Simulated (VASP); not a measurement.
# A VASP study of WSe2 (rev-vdW-DF2): structure first, properties next, part 2 of 8

How well does rev-vdW-DF2 reproduce what experiment finds for WSe2? The cell is relaxed first, and properties follow on it. The start is a cell from a database of measured crystal structures.

VASP 6.6.1, plane waves and PAW; the level of theory is named at each step.

So far, gap on the k-mesh (eV): step 2 (full relaxation (rev-vdW-DF2)) 1.07.

The database entry behind the starting cell differs from later determinations by our own check (a about 0.2 % long), so it need not match the best structure at ambient conditions.

### Step 3. Second relaxation

Level of this step: rev-vdW-DF2; plane waves and PAW (W, Se) (VASP).

A relaxation keeps the plane waves of the cell it began with, so it is repeated from the new cell, on a basis made for it.

INCAR reads:

```
SYSTEM = WSe2
PREC = Accurate
ENCUT = 400
EDIFF = 1E-06
NELM = 100
ISMEAR = 0
SIGMA = 0.05
LREAL = .FALSE.
ALGO = Normal
GGA = MK
AGGAC = 0
LUSE_VDW = .TRUE.
PARAM1 = 0.1234
PARAM2 = 0.711357
ZAB_VDW = -1.8867
LASPH = .TRUE.
NBANDS = 24
LORBIT = 11
LWAVE = .FALSE.
LCHARG = .FALSE.
KPAR = 4
IBRION = 2
NSW = 60
ISIF = 3
EDIFFG = -0.01
```

POSCAR reads:

```
WSe2
1.0
    3.2980472112      0.0000000000      0.0000000000
   -1.6490236056      2.8561926678      0.0000000000
    0.0000000000      0.0000000000     13.0765914248
W Se
2 4
Direct
    0.3333333333      0.6666666667      0.2500000000
    0.6666666667      0.3333333333      0.7500000000
    0.3333333333      0.6666666667      0.6210803534
    0.6666666667      0.3333333333      0.1210803534
    0.3333333333      0.6666666667      0.8789196466
    0.6666666667      0.3333333333      0.3789196466
```

KPOINTS reads:

```
Automatic mesh
0
Gamma
8 8 2
0 0 0
```

PAW data sets: W and Se (PBE family, release 64).

Started as:

```console
> mpirun -np 4 vasp_std
```

The program printed:

```text
[banner, memory and clock lines left out]
running    4 mpi-ranks, on    1 nodes
 distrk:  each k-point on    1 cores,    4 groups
 distr:  one band on    1 cores,    1 groups

 POSCAR found type information on POSCAR W Se
 POSCAR found :  2 types and       6 ions
 [... a notice as in an earlier step ...]

 [... a notice as in an earlier step ...]

 LDA part: xc-table for (Slater+PW92), standard interpolation
 POSCAR, INCAR and KPOINTS ok, starting setup
 FFT: planning ... GRIDC
 FFT: planning ... GRID_SOFT
 FFT: planning ... GRID
 WAVECAR not read
 entering main loop
       N       E                     dE             d eps       ncg     rms          rms(c)
DAV:   1     0.169398584737E+03    0.16940E+03   -0.13375E+04   960   0.106E+03
DAV:   2    -0.231959564706E+02   -0.19259E+03   -0.18605E+03  1320   0.238E+02
DAV:   3    -0.358701772484E+02   -0.12674E+02   -0.12590E+02  1264   0.628E+01
DAV:   4    -0.361188812364E+02   -0.24870E+00   -0.24805E+00  1312   0.875E+00
DAV:   5    -0.361231866409E+02   -0.43054E-02   -0.43030E-02  1288   0.104E+00    0.309E+01
DAV:   6    -0.345044438443E+02    0.16187E+01   -0.90541E+00  1400   0.141E+01    0.118E+01
DAV:   7    -0.342748952758E+02    0.22955E+00   -0.48884E+00  1304   0.111E+01    0.819E+00
DAV:   8    -0.340519148920E+02    0.22298E+00   -0.72004E-01  1336   0.498E+00    0.657E-01
DAV:   9    -0.340509782681E+02    0.93662E-03   -0.65916E-02  1280   0.136E+00    0.421E-01
DAV:  10    -0.340502902586E+02    0.68801E-03   -0.54750E-03  1256   0.418E-01    0.240E-01
DAV:  11    -0.340502010832E+02    0.89175E-04   -0.81481E-04  1224   0.145E-01    0.166E-01
DAV:  12    -0.340501953650E+02    0.57182E-05   -0.31041E-04  1344   0.915E-02    0.381E-02
DAV:  13    -0.340501969029E+02   -0.15379E-05   -0.14031E-05  1240   0.224E-02    0.126E-02
DAV:  14    -0.340501964527E+02    0.45021E-06   -0.10264E-06   832   0.608E-03
   1 F= -.34050196E+02 E0= -.34050196E+02  d E =-.340502E+02
 curvature:   0.00 expect dE= 0.000E+00 dE for cont linesearch  0.000E+00
 trial: gam= 0.00000 g(F)=  0.789E-07 g(S)=  0.147E-05 ort = 0.000E+00 (trialstep = 0.100E+01)
 search vector abs. value=  0.155E-05
 reached required accuracy - stopping structural energy minimisation
```

It took 49 s on 4 MPI ranks of AMD EPYC 9R14 (Zen 4), shared host; peak memory 2 GiB.

Parts of OUTCAR (step 3):

```text
  LATTYP: Found a hexagonal cell.
 ALAT       =     3.2980472112
 C/A-ratio  =     3.9649497376

 Found     20 irreducible k-points:

   ENCUT  =  400.0 eV  29.40 Ry    5.42 a.u.   5.38  5.38 21.32*2*pi/ulx,y,z

   NELECT =      36.0000    total number of electrons

 E-fermi :   5.2284

 k-point     1 :       0.0000    0.0000    0.0000
  band No.  band energies     occupation
    ...
     14       3.6150      2.00000
     15       3.6150      2.00000
     16       3.9445      2.00000
     17       3.9853      2.00000
     18       5.0253      2.00000
     19       7.6848      0.00000
     20       7.6849      0.00000
     21       7.7371      0.00000
     22       7.7373      0.00000
     23       7.7491      0.00000
    ...

 k-point     2 :       0.1250    0.0000    0.0000
  band No.  band energies     occupation
    ...
     14       3.2579      2.00000
     15       3.4391      2.00000
     16       3.9874      2.00000
     17       4.1722      2.00000
     18       4.6608      2.00000
     19       7.0052      0.00000
     20       7.3043      0.00000
     21       7.4274      0.00000
     22       7.4503      0.00000
     23       7.4900      0.00000
    ...

Total vdW correction in eV:      5.1448326

  Total       -0.0090664     -0.0090664     -0.0042591      0.0000000      0.0000000      0.0000000
  in kB       -0.1179252     -0.1179252     -0.0553970      0.0000000      0.0000000      0.0000000
  external PRESSURE =      -0.0970825 kB  Pullay stress =       0.0000000 kB

  energy-cutoff  :      400.00
  volume of cell :      123.18
      direct lattice vectors                 reciprocal lattice vectors
     3.298047211  0.000000000  0.000000000     0.303209729  0.175058218  0.000000000
    -1.649023606  2.856192668  0.000000000     0.000000000  0.350116437  0.000000000
     0.000000000  0.000000000 13.076591425     0.000000000  0.000000000  0.076472528

 POSITION                                       TOTAL-FORCE (eV/Angst)
 -----------------------------------------------------------------------------------
     -0.00000      1.90413      3.26915         0.000000     -0.000000      0.000000
      1.64902      0.95206      9.80744        -0.000000     -0.000000      0.000000
     -0.00000      1.90413      8.12161         0.000000      0.000000      0.000639
      1.64902      0.95206      1.58332        -0.000000     -0.000000      0.000639
     -0.00000      1.90413     11.49327         0.000000      0.000000     -0.000639
      1.64902      0.95206      4.95498        -0.000000     -0.000000     -0.000639
 -----------------------------------------------------------------------------------
    total drift:                               -0.000000      0.000000     -0.000000

  FREE ENERGIE OF THE ION-ELECTRON SYSTEM (eV)
  ---------------------------------------------------
  free  energy   TOTEN  =       -34.0501964527 eV

  energy  without entropy=      -34.0501964527  energy(sigma->0) =      -34.05019645

Total vdW correction in eV:      5.1447817

 total charge
# of ion       s       p       d       tot
------------------------------------------
    1        0.527   0.602   4.195   5.324
    2        0.527   0.602   4.195   5.324
    3        1.480   2.342   0.068   3.890
    4        1.480   2.342   0.068   3.890
    5        1.480   2.342   0.068   3.890
    6        1.480   2.342   0.068   3.890
--------------------------------------------------
tot          6.973  10.573   8.661  26.208

[... 6 parts as in an earlier step ...]

[... 6 further parts left out ...]
```

CONTCAR:

```
WSe2
   1.00000000000000
     3.2980472112000001    0.0000000000000000    0.0000000000000000
    -1.6490236056000001    2.8561926677999998    0.0000000000000000
     0.0000000000000000    0.0000000000000000   13.0765914248000001
  W               Se
     2     4
Direct
     0.3333333332999970    0.6666666667000030    0.2500000000000000
     0.6666666667000030    0.3333333332999970    0.7500000000000000
     0.3333333332999970    0.6666666667000030    0.6210803534000036
     0.6666666667000030    0.3333333332999970    0.1210803533999965
     0.3333333332999970    0.6666666667000030    0.8789196465999964
     0.6666666667000030    0.3333333332999970    0.3789196465999964
```

Little changed from the start: no atom moved by 0.005 Å and no cell edge by 0.1 %.

This step gave:

* Fermi energy: 5.228 eV
* pressure: -0.009708 GPa
* SCF cycles over all ionic steps: 14

It ends with a largest force of 0.001 eV/Å and a pressure of -0.01 GPa. The volume moved by under 0.01 %: the run met its threshold at the first step.

### Step 4. Single point with fields (rev-vdW-DF2)

A single point on the relaxed cell gives a clean self-consistent state, with density, ELF and potential written out.

Changes to INCAR since step 3:

```diff
@@ -19,7 +19,5 @@
 LWAVE = .FALSE.
-LCHARG = .FALSE.
-KPAR = 4
-IBRION = 2
-NSW = 60
-ISIF = 3
-EDIFFG = -0.01
+LCHARG = .TRUE.
+ISIF = 2
+LELF = .TRUE.
+LVHAR = .TRUE.
```

POSCAR is that of step 3.

KPOINTS is that of step 3.

Started as:

```console
> mpirun -np 4 vasp_std
```

The program printed:

```text
[banner, memory and clock lines left out]
running    4 mpi-ranks, on    1 nodes
 distrk:  each k-point on    4 cores,    1 groups
 distr:  one band on    1 cores,    4 groups

 POSCAR found type information on POSCAR W Se
 POSCAR found :  2 types and       6 ions
 [... a notice as in an earlier step ...]

 [... a notice as in an earlier step ...]

 LDA part: xc-table for (Slater+PW92), standard interpolation
 POSCAR, INCAR and KPOINTS ok, starting setup
 FFT: planning ... GRIDC
 FFT: planning ... GRID_SOFT
 FFT: planning ... GRID
 WAVECAR not read
 entering main loop
       N       E                     dE             d eps       ncg     rms          rms(c)
DAV:   1     0.169398584735E+03    0.16940E+03   -0.13375E+04   960   0.106E+03
[... 2 cycles as in an earlier step ...]
DAV:   4    -0.361188812363E+02   -0.24870E+00   -0.24805E+00  1312   0.875E+00
DAV:   5    -0.361231866411E+02   -0.43054E-02   -0.43030E-02  1288   0.104E+00    0.309E+01
DAV:   6    -0.345044438442E+02    0.16187E+01   -0.90541E+00  1400   0.141E+01    0.118E+01
[... 2 cycles as in an earlier step ...]
DAV:   9    -0.340509782680E+02    0.93662E-03   -0.65916E-02  1280   0.136E+00    0.421E-01
DAV:  10    -0.340502902587E+02    0.68801E-03   -0.54750E-03  1256   0.418E-01    0.240E-01
DAV:  11    -0.340502010834E+02    0.89175E-04   -0.81481E-04  1224   0.145E-01    0.166E-01
DAV:  12    -0.340501953651E+02    0.57183E-05   -0.31041E-04  1344   0.915E-02    0.381E-02
[... 1 cycle as in an earlier step ...]
DAV:  14    -0.340501964527E+02    0.45018E-06   -0.10264E-06   832   0.608E-03
   1 F= -.34050196E+02 E0= -.34050196E+02  d E =-.149858E-10
```

The job ended after 22 s (4 MPI ranks; peak memory 0.98 GiB).

OUTCAR, selected parts (step 4):

```text
 Found     20 irreducible k-points:

   NELECT =      36.0000    total number of electrons

 E-fermi :   5.2284

Total vdW correction in eV:      5.1448326

  Total       -0.0090664     -0.0090664     -0.0042591      0.0000000      0.0000000      0.0000000
  in kB       -0.1179253     -0.1179253     -0.0553970      0.0000000      0.0000000      0.0000000
  external PRESSURE =      -0.0970825 kB  Pullay stress =       0.0000000 kB

 POSITION                                       TOTAL-FORCE (eV/Angst)
 -----------------------------------------------------------------------------------
     -0.00000      1.90413      3.26915         0.000000     -0.000000      0.000000
      1.64902      0.95206      9.80744         0.000000     -0.000000      0.000000
     -0.00000      1.90413      8.12161         0.000000      0.000000      0.000639
      1.64902      0.95206      1.58332        -0.000000     -0.000000      0.000639
     -0.00000      1.90413     11.49327         0.000000      0.000000     -0.000639
      1.64902      0.95206      4.95498        -0.000000     -0.000000     -0.000639
 -----------------------------------------------------------------------------------
    total drift:                               -0.000000      0.000000     -0.000000

Total vdW correction in eV:      5.1447817

[... 19 parts as in an earlier step ...]
```

Numbers from this step:

```
SCF cycles : 14
```

Valence electrons inside each PAW sphere by angular momentum. Sphere charges, by row:

```tsv
atom	s (e)	p (e)	d (e)	tot (e)
W1	0.527	0.602	4.195	5.324
W2	0.527	0.602	4.195	5.324
Se3	1.48	2.342	0.068	3.89
Se4	1.48	2.342	0.068	3.89
Se5	1.48	2.342	0.068	3.89
Se6	1.48	2.342	0.068	3.89
```

Electrostatic potential energy in the ac plane at fractional y = 0.333, with atoms of W and Se within 0.2 Å of it. With pseudopotentials it is smooth inside the atoms' cores, unlike the true potential.

Values in eV, 24 rows by 14 columns, each cell a mean:
```
  3   3   3   3   3   3   4   4   4   4   4   4   4   4
  0  -1  -2  -2  -1   1   2   3   4   4   4   3   3   2
 -3  -7 -10  -9  -5  -2   0   2   2   3   2   2   1  -1
 -3  -4  -6  -6  -4  -2  -2  -2  -3  -4  -4  -3  -2  -2
 -3  -1   0  -1  -2  -6 -11 -15 -19 -21 -20 -17 -13  -8
 -7  -2   0   0  -4 -11 -19 -25 -30 -33 -32 -28 -22 -15
 -6  -1   0   0  -3 -10 -17 -23 -28 -30 -29 -26 -20 -13
 -2  -2  -2  -2  -2  -4  -7 -10 -13 -14 -14 -12  -8  -5
 -3  -6  -9  -8  -5  -2  -1   0   0   0   0   0   0  -1
 -2  -5  -7  -7  -4  -1   1   2   3   3   3   3   2   0
  2   1   0   0   1   2   3   3   4   4   4   4   3   3
  4   4   4   4   4   4   4   4   4   4   4   4   4   4
  3   4   4   4   4   3   2   1   0  -1  -1   0   2   3
  1   2   3   3   2  -1  -9 -22 -32 -36 -35 -28 -15  -4
 -2   1   2   2  -1  -8 -29 -45 -40 -26 -32 -44 -40 -17
 -2   0   1   0  -1  -6 -20 -38 -45 -42 -43 -43 -30 -11
 -4  -5  -6  -6  -5  -4  -4  -6 -11 -14 -13  -8  -5  -3
 -8 -11 -12 -12 -10  -6  -3  -1   0   0   0   0  -2  -4
 -7  -9 -11 -10  -8  -5  -3  -2  -1  -1  -1  -1  -2  -4
 -3  -3  -3  -3  -3  -3  -7 -16 -26 -30 -28 -21 -11  -4
 -2   0   1   1  -1  -8 -28 -45 -42 -31 -36 -45 -38 -16
 -1   1   2   2   0  -6 -23 -41 -43 -36 -39 -44 -34 -13
  2   3   3   3   3   1  -3  -9 -17 -21 -19 -13  -6  -1
  4   4   4   4   4   4   3   3   2   2   2   2   3   3
```
Columns run along a (3.3 Å; values clipped at the 3rd and 97th percentile), rows up along c (13.1 Å). Atoms in or near the plane, at fractional coordinates: W at (0.67, 0.75), Se at (0.67, 0.12), Se at (0.67, 0.38).

Valence density in the ac plane at fractional y = 0.333, with atoms of W and Se within 0.2 Å of it. It is the smooth field of the valence electrons, not physical close to the nuclei.

Ten even steps from '_' (0.04 e/Å³) to '@' (0.84 e/Å³), each cell a mean:
```
__________________________________
::::------::....________________..
==++++++++==--::::............::--
==++++++++====------::::::::------
--------------==++++********++====
--::::::::::--++**##%%@@@@%%##**==
--::::::::----++**####%%%%##**++==
----======----======++++++======--
==++++++++++==--::::::::::::::----
--====++====--::....________....::
....::::......____________________
__________________________________
______________....::------::::..__
::..______..::==**%%@@@@@@@@%%++--
==::......::==##@@%%==__..++@@@@**
==::::..::--++##@@@@##++++%%@@@@**
----::::::----==++**********++++==
----======------::::::::::::::::--
----------------------------------
--::::::::--==++##%%%%%%%%%%##**++
==::....::--++%%@@%%==__..++@@@@##
--....__..::==**@@@@##++++%%@@%%++
..__________..::==**##%%####++==::
__________________............____
```
Columns run along a (3.3 Å), rows up along c (13.1 Å). Atoms in or near the plane, at fractional coordinates: W at (0.67, 0.75), Se at (0.67, 0.12), Se at (0.67, 0.38).

ELF in the ac plane at fractional y = 0.333, with atoms of W and Se within 0.2 Å of it. It is the smooth field of the valence electrons, not physical close to the nuclei.

Values, 24 rows by 14 columns, each cell a mean:
```
0.23 0.34 0.40 0.38 0.29 0.16 0.08 0.05 0.04 0.04 0.04 0.04 0.06 0.11
0.62 0.72 0.76 0.75 0.67 0.51 0.32 0.16 0.08 0.05 0.05 0.10 0.21 0.41
0.72 0.76 0.78 0.77 0.74 0.64 0.50 0.33 0.21 0.16 0.17 0.24 0.40 0.58
0.68 0.71 0.71 0.71 0.69 0.63 0.50 0.37 0.28 0.25 0.26 0.31 0.42 0.57
0.42 0.50 0.53 0.52 0.46 0.36 0.27 0.19 0.14 0.12 0.13 0.16 0.22 0.31
0.25 0.33 0.38 0.36 0.28 0.21 0.12 0.04 0.01 0.00 0.00 0.02 0.07 0.17
0.28 0.36 0.41 0.39 0.31 0.23 0.15 0.07 0.03 0.02 0.02 0.04 0.11 0.20
0.54 0.60 0.61 0.60 0.57 0.47 0.36 0.27 0.22 0.20 0.20 0.23 0.30 0.41
0.71 0.74 0.74 0.74 0.72 0.65 0.53 0.39 0.28 0.24 0.25 0.31 0.45 0.60
0.70 0.77 0.79 0.78 0.73 0.61 0.45 0.27 0.15 0.11 0.12 0.19 0.34 0.54
0.51 0.64 0.69 0.67 0.58 0.40 0.23 0.10 0.05 0.03 0.03 0.06 0.14 0.29
0.10 0.16 0.20 0.19 0.14 0.08 0.06 0.08 0.12 0.15 0.14 0.10 0.07 0.06
0.19 0.07 0.03 0.04 0.12 0.31 0.53 0.70 0.80 0.84 0.82 0.76 0.63 0.43
0.55 0.24 0.09 0.13 0.39 0.72 0.85 0.90 0.91 0.91 0.91 0.91 0.88 0.81
0.66 0.37 0.19 0.25 0.54 0.78 0.84 0.81 0.71 0.60 0.64 0.76 0.83 0.82
0.64 0.39 0.23 0.28 0.52 0.75 0.81 0.79 0.69 0.58 0.62 0.74 0.81 0.79
0.38 0.22 0.16 0.18 0.30 0.48 0.61 0.65 0.64 0.62 0.63 0.65 0.64 0.56
0.24 0.21 0.20 0.20 0.23 0.25 0.26 0.27 0.26 0.25 0.26 0.27 0.27 0.26
0.26 0.20 0.17 0.18 0.23 0.30 0.36 0.39 0.38 0.37 0.38 0.39 0.38 0.33
0.49 0.28 0.18 0.21 0.38 0.61 0.72 0.75 0.72 0.68 0.70 0.73 0.75 0.69
0.67 0.41 0.23 0.29 0.55 0.77 0.82 0.78 0.64 0.50 0.55 0.71 0.81 0.81
0.64 0.33 0.15 0.21 0.50 0.77 0.85 0.85 0.80 0.75 0.77 0.83 0.86 0.83
0.44 0.17 0.06 0.09 0.30 0.62 0.81 0.89 0.92 0.92 0.92 0.90 0.86 0.74
0.09 0.05 0.04 0.04 0.06 0.15 0.29 0.45 0.56 0.62 0.60 0.51 0.37 0.21
```
Columns run along a (3.3 Å), rows up along c (13.1 Å). Atoms in or near the plane, at fractional coordinates: W at (0.67, 0.75), Se at (0.67, 0.12), Se at (0.67, 0.38).

In this run the pressure is -0.01 GPa, small enough to go on.

(Part 2 of 8 ends here.)

[Lines on the potential files, build, host, timing and source positions are cut from VASP's logs without a mark.]

[Logs are printed without paths, hosts, clocks, repeated set-up lines and the standing remarks that a program may print on its own settings, such as how far it seeks lower states.]

[Hosts, paths, dates, database ids (printed as entryN), source tags and the programs' standing remarks are cut or masked in the printed files.]

[A measured line is paired with the nearest computed mode of its activity, which favours agreement.]

[In band tables of VASP the shares of atoms and orbitals are scaled to a sum of 1 inside the atoms' spheres.]
